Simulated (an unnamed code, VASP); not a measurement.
# CdSe: VASP beside the unnamed code, part 3 of 3

One calculation is typed for both programs; each brings its own data sets. How far apart do they land? The cell is taken from a series of runs on this material, whose earlier steps may have relaxed, scaled, displaced or heated it; both programs get it as it stands.

VASP 6.6.1 and the unnamed code.

So far: The structure; VASP: zone-centre phonons, PBEsol, pair 1; the unnamed code: zone-centre phonons, PBEsol, pair 1; Comparison; the unnamed code: zone-centre phonons, PBEsol, pair 2; VASP: zone-centre phonons, PBEsol, pair 2.

### 8. VASP: zone-centre phonons, PBEsol, pair 3

Level of this step: PBEsol; plane waves and PAW (Cd, Se) (VASP).

Second derivatives magnify differences that forces hide, and they need a tight electronic threshold.

File INCAR:

```
SYSTEM = CdSe
PREC = Accurate
ENCUT = 500
EDIFF = 1E-08
NELM = 120
ISMEAR = 0
SIGMA = 0.01
LREAL = .FALSE.
ALGO = Normal
GGA = PS
NBANDS = 15
LORBIT = 11
LWAVE = .FALSE.
LCHARG = .FALSE.
ISIF = 2
IBRION = 8
LASPH = .TRUE.
GGA_COMPAT = .FALSE.
EFERMI = MIDGAP
NELMDL = -8
KPAR = 2
```

File POSCAR:

```
CdSe
1.0
    4.4050713781      0.0000000000      0.0000000000
   -2.2025356891      3.7771323950      0.0000000000
    0.0000000000      0.0000000000     24.4000000000
Cd Se
1 1
Direct
    0.3325742789      0.6651485579      0.4149351727
    0.6674257210      0.3348514421      0.4047369585
```

File KPOINTS:

```
Automatic mesh
0
Gamma
9 9 1
0 0 0
```

The projector-augmented-wave data sets are Cd and Se (PBE family, release 64).

Command:

```bash
$ mpirun -np 2 vasp_std
```

Numbers of over 12 decimals in the logs are rounded to 6 here.

Log:

```text
[... set-up lines as in an earlier step ...]
 entering main loop
       N       E                     dE             d eps       ncg     rms          rms(c)
DAV:   1     0.144245825620E+03    0.14425E+03   -0.51084E+03   750   0.771E+02
DAV:   2     0.846556598349E+01   -0.13578E+03   -0.12584E+03  1025   0.181E+02
DAV:   3    -0.584176914736E+01   -0.14307E+02   -0.14233E+02   843   0.763E+01
DAV:   4    -0.610439637308E+01   -0.26263E+00   -0.26224E+00   946   0.104E+01
[...]
DAV:  27    -0.553400261569E+01   -0.29690E-07    0.10063E-09   725   0.439E-05    0.178E-05
DAV:  28    -0.553400262846E+01   -0.12761E-07    0.12206E-09   697   0.437E-05    0.170E-05
DAV:  29    -0.553400263172E+01   -0.32655E-08    0.13006E-09   662   0.202E-05
   1 F= -.55340026E+01 E0= -.55340026E+01  d E =0.000000E+00
 Linear response reoptimize wavefunctions to high precision
DAV:   1    -0.553400263331E+01   -0.15868E-08    0.13301E-09   648   0.979E-06
DAV:   2    -0.553400263327E+01    0.40927E-10    0.13450E-09   676   0.302E-06
[...]
RMM:  11    -0.837408948521E-01   -0.11042E-06   -0.35029E-09  1331   0.309E-05    0.429E-06
RMM:  12    -0.837408809505E-01    0.13902E-07   -0.22120E-09  1315   0.836E-06    0.177E-06
RMM:  13    -0.837408835605E-01   -0.26101E-08   -0.97351E-09  1281   0.653E-06    0.745E-07
 first order change of Fermi-energy   0.78968E+00
 force on displaced ion       2 direction 2 :   0.000  -7.722   0.004
 Linear response progress:
  Degree of freedom:   6/  6
       N       E                     dE             d eps       ncg     rms          rms(c)
RMM:   1    -0.107570569160E+00   -0.10757E+00    0.74146E-02  1667   0.122E+00
RMM:   2    -0.106429444318E+00    0.11411E-02   -0.15868E-03  1180   0.237E-01    0.575E-02
RMM:   3    -0.106481944415E+00   -0.52500E-04   -0.78832E-05  1374   0.524E-02    0.358E-02
RMM:   4    -0.106578556808E+00   -0.96612E-04   -0.48200E-05  1416   0.321E-02    0.121E-02
[...]
RMM:   9    -0.106556114790E+00    0.27351E-05   -0.15576E-07  1429   0.960E-04    0.134E-04
RMM:  10    -0.106555795179E+00    0.31961E-06   -0.50320E-08  1420   0.428E-04    0.926E-05
RMM:  11    -0.106555787430E+00    0.77492E-08   -0.50772E-08  1470   0.401E-04    0.419E-05
 first order change of Fermi-energy  -0.51339E+00
 force on displaced ion       2 direction 3 :  -0.000   0.008  -0.277
 Linear response finished
```

Hardware: 2 MPI ranks of Intel Xeon Platinum 8259CL at 2.50GHz (Skylake/Cascade Lake), shared host.

Parts of OUTCAR (step 8):

```text
  Total       -0.1751710     -0.0084094      0.0003950      0.0000000     -0.0001449      0.0000000
  in kB       -0.6913019     -0.0331872      0.0015587      0.0000000     -0.0005718      0.0000000
  external PRESSURE =      -0.2409768 kB  Pullay stress =       0.0000000 kB

 POSITION                                       TOTAL-FORCE (eV/Angst)
 -----------------------------------------------------------------------------------
     -0.00000      2.51235     10.12442         0.000000     -0.000438      0.016511
      2.20254      1.26478      9.87558        -0.000000      0.000438     -0.016511
 -----------------------------------------------------------------------------------
    total drift:                                0.000001      0.000140      0.000692

[... 1 part as in an earlier step ...]

[... 1 further part left out ...]
```

### 9. The unnamed code: zone-centre phonons, PBEsol, pair 3

The same cell, functional and mesh now go to the unnamed code, which takes its cutoff from its data sets.

The cell is taken from a series of runs on this material, whose earlier steps may have relaxed, scaled, displaced or heated it; both programs get it as it stands.

File input.yaml:

```yaml
crystal:
  lattice:
    - [4.4050713781, 0.0, 0.0]
    - [-2.2025356891, 3.777132395, 0.0]
    - [0.0, 0.0, 24.4]
  atoms:
    - { symbol: Cd, position: [0.3325742789, 0.6651485579, 0.4149351727] }
    - { symbol: Se, position: [0.6674257211, 0.3348514421, 0.4047369585] }
  periodic: [true, true, false]
kpoints:
  mp_grid: { grid: [9, 9, 1] }
hamiltonian:
  xc: pbesol
  pseudopotentials: { kind: paw, paw: { folder: soft_1 }, xc_functional: pbe }
scf:
  occupations: { method: fixed }
output:
  eigenvalues: true
phonons:
  method: dfpt
```

Command:

```bash
$ dft run input.yaml --threads 4 --pin off --max-ram 16384MiB --backend cpu --events-out ev --progress --plain --runs-dir out
```

Log:

```text
[...]
Crystal: 2 atoms, lattice volume = 405.980 Å³
Basis set: ecut = 420 eV, 8031 PW (Γ), exchange–correlation on 60×60×360 points (8 copies of the dense FFT grid, shifted against one another)
Bands: 22, of which v1, the nominal top of the filled ones, is band 18 counted from 1 (17 counted from 0)
Symmetry: 2 space group operations
k-points: 25 of 81 (time reversal used)
[...]
k-point 2: bands = [... 14 lower, -12.9117, -7.8091, -6.5760, -6.3802, -2.9060, -0.7915 (-0.7916°), 0.0314, 0.4719]
  k-point 24: bands = [... 14 lower, -12.8266, -8.9967, -7.4331, -6.0995, -1.7147, -0.8099, 0.3784, 1.2074]
  ° read free of the cell's end (the report's vacuum.weakly_bound_levels)
[...]
ASR residual: 7.460e-5 → 0.000e0 eV/Å²; symmetrization residual: 1.242e-5 eV/Å²
  ASR residual per site (eV/Å²): 7.46e-5 5.52e-5
  Γ frequencies (cm⁻¹): 0.00 0.00 0.00 44.70 208.97 209.61
[...]
[key lines of the parts left out:]
SCF converged after 11 iterations
Free energy (F): -13608.839949 eV
Fermi energy:    -5.719504 eV
```

The job ended after 44 s (4 threads of Arm Neoverse V1, shared host; peak memory 1.2 GiB).

### 10. Comparison

What differs besides the data sets and the points named for the pairs above, as far as they apply: the data sets hold 36 valence electrons in the unnamed code (on its PAW soft_1 files) and 18 in VASP. Total energies have different zeros and are not compared.

Both answers:

| quantity | unnamed code | VASP | difference |
| --- | --- | --- | --- |
| optical mode 1 (cm⁻¹) | 44.7 | 41.2 | +3.5 |
| optical mode 2 (cm⁻¹) | 209.0 | 212.7 | -1.75 % |
| optical mode 3 (cm⁻¹) | 209.6 | 213.4 | -1.78 % |

Modes are paired by rising frequency, not by their patterns, so a pair may set unlike modes beside each other; they are those without the splitting of longitudinal modes. Where the cell holds vacuum, a pressure given here is an average over it and none of the material.

### 11. Summary of results

```json
{
  "r.m.s. difference of the optical zone-centre modes, each program's sorted by frequency (zone-centre phonons, PBEsol, pair 1)": "3.7 cm⁻¹",
  "difference in optical mode 1 (zone-centre phonons, PBEsol, pair 1)": "+6.5 %",
  "r.m.s. difference of the optical zone-centre modes, each program's sorted by frequency (zone-centre phonons, PBEsol, pair 2)": "3.7 cm⁻¹",
  "difference in optical mode 1 (zone-centre phonons, PBEsol, pair 2)": "+6.5 %",
  "r.m.s. difference of the optical zone-centre modes, each program's sorted by frequency (zone-centre phonons, PBEsol, pair 3)": "3.7 cm⁻¹",
  "difference in optical mode 3 (zone-centre phonons, PBEsol, pair 3)": "-1.8 %"
}
```

In words: The r.m.s. difference of the optical zone-centre modes, each program's sorted by frequency is 3.7 cm⁻¹ (zone-centre phonons, PBEsol, pair 1). The data sets hold unlike numbers of valence electrons (36 in the unnamed code and 18 in VASP), so part of the differences may come from the potentials. Among the rows given in per cent, the largest difference of the zone-centre phonons, PBEsol, pair 1 pair is in optical mode 1, +6.5 %. Among the rows given in per cent, the largest difference of the zone-centre phonons, PBEsol, pair 2 pair is in optical mode 1, +6.5 %. Among the rows given in per cent, the largest difference of the zone-centre phonons, PBEsol, pair 3 pair is in optical mode 3, -1.8 %. 1 further pair of this series is not shown here. How closely two codes agree says nothing of how well the functional describes the real material.

[Lines on the potential files, build, host, timing and source positions are cut from VASP's logs without a mark.]

[Logs are printed without paths, hosts, clocks, repeated set-up lines and the standing remarks that a program may print on its own settings, such as how far it seeks lower states.]

[Hosts, paths, dates, database ids (printed as entryN), source tags and the programs' standing remarks are cut or masked in the printed files.]

[VASP runs that did not converge can be left out without a line of their own.]
